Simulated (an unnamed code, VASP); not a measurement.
# Ta2Ti (Ta-Ti-Ta stack, (111) layers): VASP beside the unnamed code, part 2 of 2

Wanted: the spread between two codes on one cell, functional and k mesh. The cell is taken from a series of runs on this material, whose earlier steps may have relaxed, scaled, displaced or heated it; both programs get it as it stands.

VASP 6.6.1 and the unnamed code.

So far: The starting structure; VASP: zone-centre phonons, PBE.

**3. The unnamed code: zone-centre phonons, PBE**

Level of this step: the unnamed code beside VASP: Kohn-Sham DFT, plane waves, PBE (unnamed code).

The unnamed code runs on its default PAW (the set named soft_2) files.

The same cell, functional, mesh and smearing now go to the unnamed code, which takes its cutoff from its data sets.

Contents of input.yaml:

```yaml
crystal:
  lattice:
    - [2.8693160015, 2.834e-06, 0.0]
    - [-1.4346604551, 2.4848991318, 0.0]
    - [0.0, 0.0, 33.3453454395]
  atoms:
    - { symbol: Ta, position: [0.0, 0.0, 0.1648459719] }
    - { symbol: Ti, position: [0.3333333333, 0.6666666667, 0.2365048224] }
    - { symbol: Ta, position: [0.6666666667, 0.3333333333, 0.3081636729] }
  periodic: [true, true, false]
kpoints:
  mp_grid: { grid: [6, 6, 1] }
hamiltonian:
  xc: pbe
scf:
  occupations: { method: methfessel_paxton, width: 0.2 }
output:
  eigenvalues: true
phonons:
  method: dfpt
  qmesh: [2, 2, 1]
  temperatures: { t_max: 1000, t_step: 50 }
  qpath:
    path:
      - [0.0, 0.0, 0.0]
      - [0.5, 0.0, 0.0]
      - [0.33333333, 0.33333333, 0.0]
      - [0.0, 0.0, 0.0]
    npoints: 10
```

Started as:

```console
> dft run input.yaml --threads 4 --pin off --max-ram 16384MiB --backend cpu --events-out ev --progress --plain --runs-dir out
```

Numbers of over 12 decimals in the logs are rounded to 6 here.

The log of the run:

```text
Warning: crystal.symmetry: narrowed to the stabiliser of the run's FFT grids — unitary ops 12 → 6. A phonons.method: dfpt run fills in the rows of the dynamical matrix that it does not solve by its symmetry operations, which is exact only for operations that map its FFT grids onto themselves: filled in by any other, the frequencies could depend on the order in which like atoms are typed, or, by more than the grids' own error, on where the crystal sits among the grids' points. Excluded: 6 operations. The run can therefore solve more perturbations, solve them on more k-points, or both, and cost more. [rest of the remark cut]
Engine: dft, aarch64-unknown-linux-gnu
Pseudopotentials: kind: paw
Pseudopotential: Ta, paw, valence charge 13, recommended cutoff 420 eV (normal), Ta.paw
Pseudopotential: Ti, paw, valence charge 12, recommended cutoff 420 eV (normal), Ti.paw
Functional definition: PBE
  parameter kappa = 0.804
  parameter beta = 0.066725
  exchange = pbe_x(kappa = kappa, mu = beta*pi^2/3)
  correlation = pbe_c(beta = beta)
Crystal: 3 atoms, lattice volume = 237.751 Å³
Basis set: ecut = 420 eV, 4635 PW (Γ), exchange–correlation on 40×40×450 points (8 copies of the dense FFT grid, shifted against one another)
Bands: 23, of which v1, the nominal top of the filled ones, is band 19 counted from 1 (18 counted from 0)
Symmetry: 12 space group operations
k-points: 7 of 36 (irreducible under 6 space group operations, time reversal used)
Non-local potential: Ta, projectors of the file, l = 0: 3, l = 1: 2, l = 2: 2, l = 3: 1
Non-local potential: Ti, projectors of the file, l = 0: 3, l = 1: 2, l = 2: 3, l = 3: 1
PAW form: soft (Blöchl's): semilocal exchange-correlation on the pseudo side does not see the compensation charge
PAW one-centre angular grid: Ta, 590 points (default); XC on 64 Gauss nodes
PAW one-centre angular grid: Ti, 590 points (default); XC on 64 Gauss nodes
Initial density: superposition of atomic densities (neutral atoms: chi_scale 0, normalization atom), corrected by the library's trained network
Initial wavefunctions: pseudopotential atomic-orbital guess
Functional: x = pbe(κ = 0.804, μ = 0.219515), c = pbe(β = 0.066725)
SCF iter   1: F=—  HF=-22361.549717 eV  |F-HF|=—  |Δ(HF+E_count)|=         —  Δρ=5.22e-3  dr2=3.55e-1  ethr=1.77e-3  ⟨swp⟩=12.4  Hψ=2450  notcnv=0
automatic band count: the SCF goes on with 27 bands, as 23 were too few: they end inside the smearing window of the response
preconditioner: auto → LDOS  [metal: Δε(μ)=0.061 eV  Ē_g=4.016 eV  σ=0.200 eV  W_gap=0.25  n_scr=20 (ndim 8)  ℏωp=9.0 eV  f_vac=0.713  D(μ)=6.59/eV (n_scr^D=22)  β→1.0]
SCF iter   2: F=—  HF=-22361.540217 eV  |F-HF|=—  |Δ(HF+E_count)|=   9.50e-3  S|Δr|=    0.00e0  Δρ=3.10e-3  dr2=4.77e-2  ethr=9.35e-4  ⟨swp⟩=2.0  Hψ=274  notcnv=0  defer=1
SCF iter   3: F=—  HF=-22361.536982 eV  |F-HF|=—  |Δ(HF+E_count)|=   3.24e-3  S|Δr|=    0.00e0  Δρ=6.53e-4  dr2=4.37e-3  ethr=1.26e-4  ⟨swp⟩=2.1  Hψ=244  notcnv=0  defer=2
SCF iter   4: F=—  HF=-22361.537294 eV  |F-HF|=—  |Δ(HF+E_count)|=   3.12e-4  S|Δr|=    0.00e0  Δρ=1.79e-4  dr2=1.51e-4  ethr=1.15e-5  ⟨swp⟩=2.9  Hψ=330  notcnv=0  defer=2
SCF iter   5: F=—  HF=-22361.537329 eV  |F-HF|=—  |Δ(HF+E_count)|=   3.48e-5  S|Δr|=    0.00e0  Δρ=8.71e-5  dr2=4.97e-5  ethr=3.97e-7  ⟨swp⟩=4.4  Hψ=444  notcnv=0  defer=2
SCF iter   6: F=—  HF=-22361.537329 eV  |F-HF|=—  |Δ(HF+E_count)|=   4.68e-7  S|Δr|=    0.00e0  Δρ=3.58e-5  dr2=6.95e-6  ethr=1.31e-7  ⟨swp⟩=3.4  Hψ=363  notcnv=0  defer=2
SCF iter   7: F=—  HF=-22361.537329 eV  |F-HF|=—  |Δ(HF+E_count)|=   1.06e-7  S|Δr|=    0.00e0  Δρ=1.12e-5  dr2=3.06e-7  ethr=1.83e-8  ⟨swp⟩=3.6  Hψ=344  notcnv=0  defer=2
SCF iter   8: F=—  HF=-22361.537307 eV  |F-HF|=—  |Δ(HF+E_count)|=   2.19e-5  S|Δr|=    0.00e0  Δρ=4.03e-6  dr2=1.16e-7  ethr=8.04e-10  ⟨swp⟩=4.3  Hψ=428  notcnv=0  defer=1
SCF iter   9: F=—  HF=-22361.537308 eV  |F-HF|=—  |Δ(HF+E_count)|=   6.54e-8  S|Δr|=    0.00e0  Δρ=1.38e-6  dr2=3.97e-9  ethr=3.05e-10  ⟨swp⟩=2.0  Hψ=212  notcnv=0  defer=1
SCF iter  10: F=—  HF=-22361.537308 eV  |F-HF|=—  |Δ(HF+E_count)|=   8.10e-9  S|Δr|=    0.00e0  Δρ=3.90e-7  dr2=4.45e-10  ethr=1.05e-11  ⟨swp⟩=4.1  Hψ=427  notcnv=0  defer=1
SCF iter  11: F=—  HF=-22361.537308 eV  |F-HF|=—  |Δ(HF+E_count)|=  7.46e-10  S|Δr|=    0.00e0  Δρ=1.29e-7  dr2=2.56e-11  ethr=1.17e-12  ⟨swp⟩=4.0  Hψ=395  notcnv=0  defer=1
SCF iter  12: F=—  HF=-22361.537308 eV  |F-HF|=—  |Δ(HF+E_count)|=   1.06e-9  S|Δr|=    0.00e0  Δρ=5.79e-8  dr2=1.83e-11  ethr=1.00e-12  ⟨swp⟩=19.7  Hψ=1467  notcnv=0
SCF iter  13: F=-22361.537308 eV  HF=-22361.537308 eV  |F-HF|=6.55e-11  |Δ(HF+E_count)|=  4.95e-10  S|Δr|=    0.00e0  Δρ=1.50e-8  dr2=1.00e-12  ethr=1.00e-12  ⟨swp⟩=8.0  Hψ=1030  notcnv=0
SCF 1 converged in 13 iterations: F = -22361.537308 eV  dr2 = 1.00e-12
  greatest PAW one-centre occupation: 1.000 electrons in one spin orbital (limit 2), on the Ta atom at site 2 (counted from 0), in its partial waves of l = 0
phonons: the bands overlap, so this run is a metal and interpolates without the dipole-dipole term. If the crystal is really an insulator or semiconductor, its LO-TO splitting is missing
NSCF: frozen V_eff on 7 k-points
WARN: eigensolver did not converge (k=3): 1 band(s) unlocked after 2 eigensolves, warm-restarted (20 sweeps on the last) at ethr=1.34e-12 eV (storage-precision floor; scheduled 1.00e-12 eV) (lowest unlocked band 26, counted from 0; max residual 1.19e-4 eV among the unlocked bands, 1.19e-4 eV over every band; other slots of this pass that fall short are told together in one closing line; warning suppressed until the next SCF loop or pass starts)
NSCF: frozen V_eff on 20 k-points
DFPT response loops at q = (0, 0, 0) (fractional): preconditioner auto → none (partly filled bands, converged f_vac=0.711); β = 0.50; Broyden in place of MSR1
NSCF: frozen V_eff on 40 k-points
DFPT response loops at q = (0, -0.5, 0) (fractional): mixed as the last ones told, above
SCF converged after 13 iterations
Stability not checked: this state was not tested for a lower state beside it, because cold or Methfessel-Paxton smearing, or corrected tetrahedra, fill the levels in a way that the test cannot read (fill_not_monotonic; see scf.lower_state_search)
Free energy (F): -22361.537308 eV
Harris-Foulkes:  -22361.537308 eV  (|F-HF|=6.55e-11)
Internal energy: -22361.516917 eV  (E = F + TS)
E sigma→0 (E₀):  -22361.532210 eV
Entropy (-TS):   -0.020391 eV (-6.797 meV/atom)
Fermi energy:    -5.052967 eV
--- Per-component energies (eV) ---
  E_band       = -1209.637754
  E_kinetic    = 1001.476953
  E_local      = -111851.324454  (includes V_loc(G=0)·N_el)
  E_nonlocal   = 38.183256
  E_hartree    = 55262.143451
  E_xc         = -531.844734
  E_vxc        = -526.662897  (∫ρ·V_xc dr)
  E_paw        = -17840.209181  (= ΣΔE_a)
  E_vpaw       = -395.598063  (= ΣTr[D̂ρ^β])
  E_aug_tail   = 0.000434  (compensation charges beyond the density's cutoff)
  E_ewald      = 51560.057359
  E_smearing   = -0.020391  (= −TS)
  E_closure    = 0.000000  (closes the sum)
  Σ components = -22361.537308   (vs F -22361.537308, Δ=0.00e0)
--- Band table (eV; the first three rows and the last of 7) ---
  k-point 0: bands = [... 15 lower, -5.8489, -5.2338, -4.8848, -4.5355, -4.4607, -4.4607, -4.1691, -4.1691, ... 4 higher]
  k-point 1: bands = [... 15 lower, -6.0069, -5.5831, -5.4763, -5.1474, -5.0978, -4.4786, -4.1086, -3.7252, ... 4 higher]
  k-point 2: bands = [... 15 lower, -7.0169, -6.5116, -5.6803, -4.9950, -4.7813, -4.4734, -3.8097, -2.5692, ... 4 higher]
  k-point 6: bands = [... 15 lower, -6.1658, -6.1658, -5.6580, -5.2768, -5.2768, -5.2447, -5.2074, -2.9249, ... 4 higher]
--- Phonons (Γ-DFPT): 6 representative perturbations + reference (Σ response iterations 38) ---
  ASR residual: 2.902e-5 → 0.000e0 eV/Å²; symmetrization residual: 2.348e-5 eV/Å²
  The last average, over the group as it would stand without the narrowing to the FFT grids, took up to 2.457e-6 eV/Å² of the zone centre's force constants
  ASR residual per site (eV/Å²): 2.43e-5 1.45e-5 2.90e-5
  Γ frequencies (cm⁻¹): -53.90 -53.90 0.00 0.00 0.00 5.38 5.38 84.00 228.89
--- Phonons (arbitrary-q DFPT): 2 irreducible q on the 2×2×1 mesh ---
  q = [0.0000, 0.0000, 0.0000] (star 1, of the zone-centre solve; hermiticity 3.95e-6, symmetrization 1.44e-6, taken by the last average 3.02e-7): -53.90 -53.90 -0.00 -0.00 0.00 5.38 5.38 84.00 228.89
  q = [0.0000, -0.5000, 0.0000] (star 3, 9 solved perturbations in 159 linear systems a pass and spin channel, the states on 20 of 36 k-point pairs; hermiticity 1.27e-5, symmetrization 6.99e-6, taken by the last average 4.74e-7): -104.70 -81.73 33.46 36.62 68.73 71.43 167.53 184.80 287.58
  sum rule: each row above includes the acoustic sum rule's correction from the zone centre's row sums; it moved no ω² by more than (0.29 cm⁻¹)²
  mesh force constants: q→R imaginary residual 2.55e-17; ASR residual 2.902e-5 → 0.000e0 eV/Å²; symmetrization residual 2.665e-15 eV/Å²
  interpolated dispersion: 31 rows × 9 modes
  density of states and harmonic sums: on the 26×26×1 q-mesh, interpolated from the force constants of a 2×2×1 supercell (no non-analytic term)
  largest difference from the sums on the solved wave vectors: F 1.00e-2 eV, S 4.14e-5 and C_V 2.23e-5 eV/K
  zero-point energy: 0.046228 eV/cell   skipped modes (ω ≤ 0): 180, of them read as no rigid motion or as one in doubt: 177 (2.488e0 modes/cell left out, lowest -104.70 cm⁻¹)   left out of the sums: 2.77e-1 of the cell's modes: C_V's classical limit lies that fraction below 3 k_B per atom; for a crystal, a wire or a layer, F and S can be off by more, and a phonons.interpolated_qmesh denser along its periods is the remedy for the sampling
```

The job ended after 66 s (4 threads of Arm Neoverse V1, shared host; peak memory 0.92 GiB).

**4. Comparison**

Known differences besides the potentials themselves: the unnamed code cuts the interaction across the vacuum, VASP repeats the sheet without a dipole correction; VASP's run holds the zone centre alone; the data sets hold 38 valence electrons in the unnamed code (on its default PAW (the set named soft_2) files) and 34 in VASP; the cutoff is 420 eV in the unnamed code and 500 eV in VASP. Total energies have different zeros and are not compared.

Both answers:

| quantity | unnamed code | VASP | difference |
| --- | --- | --- | --- |
| optical mode 1 to 2 (imaginary, printed as negative) (cm⁻¹) | -53.9 | -51.9 | -2.0 |
| optical mode 3 to 4 (cm⁻¹) | 5.4 | 4.1 | +1.3 |
| optical mode 5 (cm⁻¹) | 84.0 | 85.1 | -1.25 % |
| optical mode 6 (cm⁻¹) | 228.9 | 229.2 | -0.14 % |

Modes are paired by rising frequency, not by their patterns, so a pair may set unlike modes beside each other; they are those without the splitting of longitudinal modes. Where the cell holds vacuum, a pressure given here is an average over it and none of the material.

**5. Results**

```json
{"r.m.s. difference of the optical zone-centre modes, each program's sorted by frequency (zone-centre phonons, PBE)": "1.4 cm⁻¹", "difference in optical mode 5 (zone-centre phonons, PBE)": "-1.3 %"}
```

What this shows: The r.m.s. difference of the optical zone-centre modes, each program's sorted by frequency is 1.4 cm⁻¹ (zone-centre phonons, PBE). The data sets hold unlike numbers of valence electrons (38 in the unnamed code and 34 in VASP), so part of the differences may come from the potentials. Among the rows given in per cent, the largest difference of the zone-centre phonons, PBE pair is in optical mode 5, -1.3 %. Such differences can come from data sets, numerical settings and the points named under the comparisons, not from the functional's error against experiment.

[Lines on the potential files, build, host, timing and source positions are cut from VASP's logs without a mark.]

[Logs are printed without paths, hosts, clocks, repeated set-up lines and the standing remarks that a program may print on its own settings, such as how far it seeks lower states.]

[Hosts, paths, dates, database ids (printed as entryN), source tags and the programs' standing remarks are cut or masked in the printed files.]

[VASP runs that did not converge can be left out without a line of their own.]
